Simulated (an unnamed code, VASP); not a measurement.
# Mo4N (N/Mo(100)): VASP beside the unnamed code, part 2 of 2

Wanted: the spread between two codes on one cell, functional and k mesh. Of the first pair: The structure shown is the start of the unnamed-code relaxation below; VASP solves that cell, so the two are compared at the walk's first step.

VASP 6.6.1 and the unnamed code.

So far. Step 4 (Differences): The forces differ by 20 meV/Å r.m.s., which is 1.2 % of the r.m.s. force of 1.727 eV/Å (both taken over all components). Where the cell holds vacuum, a pressure given here is an average over it and none of the material. Step 5 (unnamed code: relaxation, PBE): This is the run of step 2 again, met here at its other cell.

## 6. VASP: single point, PBE, relaxed atoms in a fixed cell, pair 2

Level of this step: PBE, no spin polarisation; plane waves and PAW (Mo_sv, N) (VASP).

The same cell, functional, mesh and smearing now go to VASP, with its own data sets.

Contents of INCAR:

```
SYSTEM = Mo4N
PREC = Accurate
ENCUT = 520
EDIFF = 1E-06
NELM = 120
ISMEAR = -1
SIGMA = 0.1
LREAL = .FALSE.
ALGO = Normal
GGA = PE
NBANDS = 37
LASPH = .TRUE.
LORBIT = 11
LWAVE = .FALSE.
LCHARG = .FALSE.
ISIF = 2
LDIPOL = .TRUE.
IDIPOL = 3
DIPOL = 0.5 0.5 0.516
LVHAR = .TRUE.
GGA_COMPAT = .FALSE.
NELMDL = -8
KPAR = 4
```

Contents of POSCAR:

```
Mo4N
1.0
    3.1500000000      0.0000000000      0.0000000000
    0.0000000000      3.1500000000      0.0000000000
    0.0000000000      0.0000000000     23.2388020955
Mo N
4 1
Direct
    0.5000000000      0.5000000000      0.3872833016
    0.0000000000      0.0000000000      0.4550578793
    0.5000000000      0.5000000000      0.5221673347
    0.0000000000      0.0000000000      0.5987032393
    0.5000000000      0.5000000000      0.6095539324
```

Contents of KPOINTS:

```
Automatic mesh
0
Gamma
12 12 1
0 0 0
```

Potentials, in the order of the species: Mo_sv and N (PBE family, release 64).

Started as:

```console
> mpirun -np 4 vasp_std
```

Numbers of over 12 decimals in the logs are rounded to 6 here.

Log:

```text
[... set-up lines as in an earlier step ...]
 entering main loop
       N       E                     dE             d eps       ncg     rms          rms(c)
DAV:   1     0.605943049744E+03    0.60594E+03   -0.37543E+04  2728   0.144E+03
DAV:   2    -0.275005770264E+02   -0.63344E+03   -0.62095E+03  2490   0.422E+02
DAV:   3    -0.556133911922E+02   -0.28113E+02   -0.27149E+02  2706   0.773E+01
DAV:   4    -0.566201696549E+02   -0.10068E+01   -0.98210E+00  2752   0.115E+01
[...]
DAV:  32    -0.498341029268E+02   -0.34099E-05   -0.32693E-07  1381   0.136E-03    0.802E-04
DAV:  33    -0.498341046246E+02   -0.16978E-05   -0.16997E-07  1274   0.144E-03    0.593E-04
DAV:  34    -0.498341054719E+02   -0.84733E-06   -0.10522E-07  1215   0.106E-03
   1 F= -.49834105E+02 E0= -.49751900E+02  d E =-.164410E+00
```

OUTCAR, selected parts (step 6):

```text
  Total       -9.8871063     -9.8871063     -1.7120518      0.0000000      0.0000000      0.0000000
  in kB      -68.6981338    -68.6981338    -11.8957722      0.0000000      0.0000000      0.0000000
  external PRESSURE =     -49.7640133 kB  Pullay stress =       0.0000000 kB

 POSITION                                       TOTAL-FORCE (eV/Angst)
 -----------------------------------------------------------------------------------
      1.57500      1.57500      9.00000        -0.000000      0.000000      1.142696
      0.00000      0.00000     10.57500        -0.000000     -0.000000     -1.169021
      1.57500      1.57500     12.13454        -0.000000      0.000000     -0.016831
      0.00000      0.00000     13.91315         0.000000     -0.000000      0.019711
      1.57500      1.57500     14.16530        -0.000000     -0.000000      0.023445
 -----------------------------------------------------------------------------------
    total drift:                                0.000000      0.000000      0.000088

  FREE ENERGIE OF THE ION-ELECTRON SYSTEM (eV)
  ---------------------------------------------------
  free  energy   TOTEN  =       -49.8341054719 eV

  energy  without entropy=      -49.6696952154  energy(sigma->0) =      -49.75190034

[... 2 parts as in an earlier step ...]

[... 1 further part left out ...]
[key lines of the parts left out:]
E-fermi :   1.0722
```

## 7. Comparison

The two programs side by side:

```
                                   quantity  unnamed  VASP  difference
 work function, lower of the two faces (eV)    3.63  3.63        0.00
work function, higher of the two faces (eV)    3.98  3.98        0.00
```

Forces (eV/Å; atoms numbered as in POSCAR):

```
atom       unnamed x, y, z          VASP x, y, z
 Mo1   0.000, 0.000, 1.166   0.000, 0.000, 1.143
 Mo2  0.000, 0.000, -1.159  0.000, 0.000, -1.169
 Mo3  0.000, 0.000, -0.001  0.000, 0.000, -0.017
 Mo4  0.000, 0.000, -0.002   0.000, 0.000, 0.020
  N5  0.000, 0.000, -0.004   0.000, 0.000, 0.023
```

The forces differ by 12 meV/Å r.m.s., which is 2.8 % of the r.m.s. force of 0.422 eV/Å (both taken over all components). Where the cell holds vacuum, a pressure given here is an average over it and none of the material.

## 8. The unnamed code: relaxation, PBE

This run makes the geometry at which the two programs are then compared. This pair takes another composition, Mo8N, with 18 atoms.

The structure compared here is the end of the unnamed-code relaxation.

Contents of input.yaml:

```yaml
crystal:
  lattice:
    - [6.3, 0.0, 0.0]
    - [0.0, 6.3, 0.0]
    - [0.0, 0.0, 23.2388020955]
  atoms:
    - { symbol: Mo, position: [0.25, 0.25, 0.3872833016] }
    - { symbol: Mo, position: [0.0, 0.0, 0.4550578793] }
    - { symbol: Mo, position: [0.25, 0.25, 0.5257143542] }
    - { symbol: Mo, position: [0.0, 0.0, 0.5851780234] }
    - { symbol: Mo, position: [0.25, 0.75, 0.3872833016] }
    - { symbol: Mo, position: [0.0, 0.5, 0.4550578793] }
    - { symbol: Mo, position: [0.25, 0.75, 0.5257143542] }
    - { symbol: Mo, position: [0.0, 0.5, 0.5851780234] }
    - { symbol: Mo, position: [0.75, 0.25, 0.3872833016] }
    - { symbol: Mo, position: [0.5, 0.0, 0.4550578793] }
    - { symbol: Mo, position: [0.75, 0.25, 0.5257143542] }
    - { symbol: Mo, position: [0.5, 0.0, 0.5851780234] }
    - { symbol: Mo, position: [0.75, 0.75, 0.3872833016] }
    - { symbol: Mo, position: [0.5, 0.5, 0.4550578793] }
    - { symbol: Mo, position: [0.75, 0.75, 0.5257143542] }
    - { symbol: Mo, position: [0.5, 0.5, 0.5851780234] }
    - { symbol: "N", position: [0.25, 0.25, 0.6127166984] }
    - { symbol: "N", position: [0.75, 0.75, 0.6127166984] }
kpoints:
  mp_grid: { grid: [6, 6, 1] }
hamiltonian:
  xc: pbe
scf:
  occupations: { method: fermi_dirac, width: 0.1 }
  convergence: { dr2_threshold: 1.0e-08 }
efield:
  axis: 3
  dipole_correction: true
  ramp_position: 0.97
  ramp_width: 0.06
relax:
  f_tol: 0.02
  max_steps: 60
  constraints: [{ sites: [0, 1, 4, 5, 8, 9, 12, 13] }]
output:
  dos: { projected: true, e_range: [-8, 4] }
  write_potential: true
  write_density: true
  volumetric_format: npy
  elf: true
```

Started as:

```console
> dft run input.yaml --threads 4 --pin off --max-ram 16384MiB --backend cpu --events-out ev --progress --plain --runs-dir out
```

Log:

```text
[...]
Crystal: 18 atoms, lattice volume = 922.348 Å³
Basis set: ecut = 420 eV, 18057 PW (Γ), exchange–correlation on 90×90×320 points (8 copies of the dense FFT grid, shifted against one another)
Bands: 141, of which v1, the nominal top of the filled ones, is band 117 counted from 1 (116 counted from 0)
Symmetry: 16 space group operations
[...]
k-points: 10 of 36
[...]
- { symbol: Mo, position: [0, 0, 0.591389] }
    - { symbol: Mo, position: [0.250000, 0.750000, 0.387283] }
    - { symbol: Mo, position: [0.0, 0.500000, 0.455058] }
    - { symbol: Mo, position: [0.250000, 0.750000, 0.526916] }
    - { symbol: Mo, position: [0, 0.500000, 0.591389] }
[...]
- { symbol: Mo, position: [0.750000, 0.750000, 0.387283] }
    - { symbol: Mo, position: [0.500000, 0.500000, 0.455058] }
    - { symbol: Mo, position: [0.750000, 0.750000, 0.519552] }
    - { symbol: Mo, position: [0.500000, 0.500000, 0.591389] }
    - { symbol: N, position: [0.250000, 0.250000, 0.608783] }
    - { symbol: N, position: [0.750000, 0.750000, 0.608783] }
```

It took 3.2 min on 4 threads of Arm Neoverse V1, shared host; peak memory 3.2 GiB.

## 9. VASP: single point, PBE, relaxed atoms in a fixed cell, pair 3

The same cell, functional, mesh and smearing now go to VASP, with its own data sets.

INCAR, as its differences from that of step 6:

```diff
@@ -1,2 +1,2 @@
-SYSTEM = Mo4N
+SYSTEM = Mo8N
 PREC = Accurate
@@ -10,3 +10,3 @@
 GGA = PE
-NBANDS = 37
+NBANDS = 145
 LASPH = .TRUE.
@@ -18,3 +18,3 @@
 IDIPOL = 3
-DIPOL = 0.5 0.5 0.516
+DIPOL = 0.5 0.5 0.503
 LVHAR = .TRUE.
```

Contents of POSCAR:

```
Mo8N
1.0
    6.3000000000      0.0000000000      0.0000000000
    0.0000000000      6.3000000000      0.0000000000
    0.0000000000      0.0000000000     23.2388020955
Mo N
16 2
Direct
    0.2500000000      0.2500000000      0.3872833016
    0.0000000000      0.0000000000      0.4550578793
    0.2500000000      0.2500000000      0.5195520896
    0.0000000000      0.0000000000      0.5913890796
    0.2500000000      0.7500000000      0.3872833016
    0.0000000000      0.5000000000      0.4550578793
    0.2500000000      0.7500000000      0.5269158339
    0.0000000000      0.5000000000      0.5913890796
    0.7500000000      0.2500000000      0.3872833016
    0.5000000000      0.0000000000      0.4550578793
    0.7500000000      0.2500000000      0.5269158339
    0.5000000000      0.0000000000      0.5913890796
    0.7500000000      0.7500000000      0.3872833016
    0.5000000000      0.5000000000      0.4550578793
    0.7500000000      0.7500000000      0.5195520896
    0.5000000000      0.5000000000      0.5913890796
    0.2500000000      0.2500000000      0.6087825738
    0.7500000000      0.7500000000      0.6087825738
```

Contents of KPOINTS:

```
Automatic mesh
0
Gamma
6 6 1
0 0 0
```

Started as:

```console
> mpirun -np 4 vasp_std
```

Log:

```text
[banner, memory and clock lines left out]
running    4 mpi-ranks, on    1 nodes
[...]
|                                                                             |
|               ----> ADVICE to this user running VASP <----                  |
|                                                                             |
|     You have a (more or less) 'large supercell' and for larger cells it     |
|     might be more efficient to use real-space projection operators.         |
|     Therefore, try LREAL= Auto in the INCAR file.                           |
|     Mind: For very accurate calculation, you might also keep the            |
|     reciprocal projection scheme (i.e. LREAL=.FALSE.).                      |
|                                                                             |

 LDA part: xc-table for (Slater+PW92), standard interpolation
 POSCAR, INCAR and KPOINTS ok, starting setup
[...]
entering main loop
       N       E                     dE             d eps       ncg     rms          rms(c)
DAV:   1     0.232780209232E+04    0.23278E+04   -0.14485E+05  3964   0.142E+03
DAV:   2    -0.898441744646E+02   -0.24176E+04   -0.23517E+04  3381   0.416E+02
DAV:   3    -0.196332765956E+03   -0.10649E+03   -0.10264E+03  3696   0.732E+01
DAV:   4    -0.201268754001E+03   -0.49360E+01   -0.48047E+01  3840   0.112E+01
[...]
DAV:  34    -0.180576690978E+03   -0.79220E-05   -0.99194E-07  2288   0.171E-03    0.538E-04
DAV:  35    -0.180576693997E+03   -0.30199E-05   -0.26480E-07  2104   0.772E-04    0.419E-04
DAV:  36    -0.180576694709E+03   -0.71140E-06   -0.57680E-08  1848   0.363E-04
   1 F= -.18057669E+03 E0= -.18035485E+03  d E =-.443698E+00
```

From OUTCAR (step 9):

```text
  Total      -33.5134610    -33.5134610     -9.0550924      0.0000000      0.0000000      0.0000000
  in kB      -58.2150166    -58.2150166    -15.7292723      0.0000000      0.0000000      0.0000000
  external PRESSURE =     -44.0531019 kB  Pullay stress =       0.0000000 kB

 POSITION                                       TOTAL-FORCE (eV/Angst)
 -----------------------------------------------------------------------------------
      1.57500      1.57500      9.00000         0.000000     -0.000000      1.174779
      0.00000      0.00000     10.57500         0.000000     -0.000000     -1.498646
      1.57500      1.57500     12.07377         0.000000     -0.000000     -0.015728
      0.00000      0.00000     13.74317         0.000000     -0.000000      0.025045
      1.57500      4.72500      9.00000         0.000000     -0.000000      1.771680
      0.00000      3.15000     10.57500        -0.000000      0.000000     -1.498646
      1.57500      4.72500     12.24489         0.000000     -0.000000      0.007887
      0.00000      3.15000     13.74317        -0.000000     -0.000000      0.025045
      4.72500      1.57500      9.00000         0.000000     -0.000000      1.771680
      3.15000      0.00000     10.57500         0.000000     -0.000000     -1.498646
      4.72500      1.57500     12.24489         0.000000      0.000000      0.007887
      3.15000      0.00000     13.74317         0.000000      0.000000      0.025045
      4.72500      4.72500      9.00000        -0.000000     -0.000000      1.174779
      3.15000      3.15000     10.57500         0.000000      0.000000     -1.498646
[...]
-----------------------------------------------------------------------------------
    total drift:                                0.000000     -0.000000     -0.001208

  FREE ENERGIE OF THE ION-ELECTRON SYSTEM (eV)
  ---------------------------------------------------
  free  energy   TOTEN  =      -180.5766947088 eV

  energy  without entropy=     -180.1329963957  energy(sigma->0) =     -180.35484555

[... 3 further parts left out ...]
[key lines of the parts left out:]
E-fermi :   0.8833
```

This run has no spin polarisation, so a moment on Mo, if there is one, isn't seen.

## 10. Differences

Both answers:

```
                                   quantity  unnamed  VASP  difference
 work function, lower of the two faces (eV)    3.60  3.60        0.00
work function, higher of the two faces (eV)    3.92  3.92        0.00
```

Forces on 10 of the 18 atoms, those with the largest forces and the largest differences (eV/Å; atoms numbered as in POSCAR):

```
atom       unnamed x, y, z          VASP x, y, z
 Mo1   0.000, 0.000, 1.198   0.000, 0.000, 1.175
 Mo2  0.000, 0.000, -1.489  0.000, 0.000, -1.499
 Mo4  0.000, 0.000, -0.002   0.000, 0.000, 0.025
 Mo5   0.000, 0.000, 1.795   0.000, 0.000, 1.772
 Mo6  0.000, 0.000, -1.489  0.000, 0.000, -1.499
 Mo9   0.000, 0.000, 1.795   0.000, 0.000, 1.772
Mo10  0.000, 0.000, -1.489  0.000, 0.000, -1.499
Mo14  0.000, 0.000, -1.489  0.000, 0.000, -1.499
 N17  0.000, 0.000, -0.018   0.000, 0.000, 0.009
 N18  0.000, 0.000, -0.018   0.000, 0.000, 0.009
```

The forces differ by 12 meV/Å r.m.s., which is 2.0 % of the r.m.s. force of 0.578 eV/Å (both taken over all components). Where the cell holds vacuum, a pressure given here is an average over it and none of the material.

## 11. Results

```
r.m.s. force difference (single point, PBE, start cell, pair 1)                    : 1.2 % of the r.m.s. force
r.m.s. force difference (single point, PBE, relaxed atoms in a fixed cell, pair 2) : 2.8 % of the r.m.s. force
r.m.s. force difference (single point, PBE, relaxed atoms in a fixed cell, pair 3) : 2.0 % of the r.m.s. force
```

The r.m.s. force difference is 2.8 % of the r.m.s. force (single point, PBE, relaxed atoms in a fixed cell, pair 2), within the 3 % picked in this series as the mark of a large difference. 1 further pair of this series is not shown here. Such differences can come from data sets, numerical settings and the points named under the comparisons, not from the functional's error against experiment.

[Lines on the potential files, build, host, timing and source positions are cut from VASP's logs without a mark.]

[Logs are printed without paths, hosts, clocks, repeated set-up lines and the standing remarks that a program may print on its own settings, such as how far it seeks lower states.]

[Hosts, paths, dates, database ids (printed as entryN), source tags and the programs' standing remarks are cut or masked in the printed files.]

[VASP runs that did not converge can be left out without a line of their own.]
